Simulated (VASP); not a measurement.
VASP runs on CsSnI3 (space group Pm-3m) share one base input (PBE0 hybrid, plane waves, VASP's PBE PAW potentials (set 64)) and change the settings named in each case.

### INCAR
```
! general
SYSTEM   = CsSnI3
PREC     = Accurate
ENCUT    = 300   ! plane-wave cut-off (eV)
LREAL    = .False.
LASPH    = .True.
ISYM     = 3

! electronic loop
EDIFF    = 1E-6
NELM     = 100
ALGO     = Normal
LMAXMIX  = 4   ! l cut-off of mixed one-centre charges

! smearing
ISMEAR   = -1
SIGMA    = 0.02

! functional
GGA      = PE   ! PBE
LHFCALC  = .True.
AEXX     = 0.25
HFRCUT   = -1
PRECFOCK = Fast

! ions
ISIF     = 2   ! forces and stress, cell fixed

! output
LWAVE    = .False.
LCHARG   = .False.
```

POSCAR:
```
CsSnI3
1
    6.2755430000     0.0000000000     0.0000000000
    0.0000000000     6.2755430000     0.0000000000
    0.0000000000     0.0000000000     6.2755430000
Cs Sn I
1 1 3
Direct
  0.5000000000   0.5000000000   0.5000000000
  0.0000000000   0.0000000000   0.0000000000
  0.5000000000   0.0000000000   0.0000000000
  0.0000000000   0.5000000000   0.0000000000
  0.0000000000   0.0000000000   0.5000000000
```

### KPOINTS
```
kpoints
0
gamma
  3 3 3
```

POTCAR, in this order: Cs_sv Sn_d I (PBE.64 set). Program: vasp_std.

| change | E(σ→0) (eV/atom) | pressure (GPa) |
|---|---|---|
| base run | -3.6936 | -0.78 |
| AEXX removed, HFRCUT removed, ISYM removed, LHFCALC removed, PRECFOCK removed | -2.8428 | [?] |
| HFRCUT removed, HFSCREEN = 0.2 | -3.3783 | -0.71 |
| KPOINTS 1×1×1 Γ-centred mesh | -4.4227 | -3.07 |
| KPOINTS 2×2×2 Γ-centred mesh | -3.4993 | 0.80 |
| ENCUT = 210 | -3.6920 | -1.76 |
| ENCUT = 180 | -3.6019 | -7.25 |
| EDIFF = 1E-05 | -3.6936 | -0.76 |

### Question
Complete the blanks.

### Answer

- AEXX removed, HFRCUT removed, ISYM removed, LHFCALC removed, PRECFOCK removed, pressure (GPa): -0.33

The 3×3×3 mesh is not shown to be converged for PBE0: from 2×2×2 to 3×3×3 the pressure goes from 0.80 to -0.78 GPa, a larger change than that between PBE0 and PBE, so the pressure difference between these functionals is not a converged one. Energies of different potentials or functionals have different zeros.  Unless said otherwise, spin-orbit coupling is left out, though it shifts the bands of the heavy elements here.

Left out are runs that ran out of time, are held back, or changed the cell or the kind of run, fixed moments of cells without a moment, rows past the twelfth, gaps on odd meshes, pressures of charged cells and columns that move by less than the noise.

The structure comes from a computed database's CsSnI3 entry; how it stands against other phases isn't given here. The cell was not relaxed at this level, its lattice was scaled by up to 2.5 %.
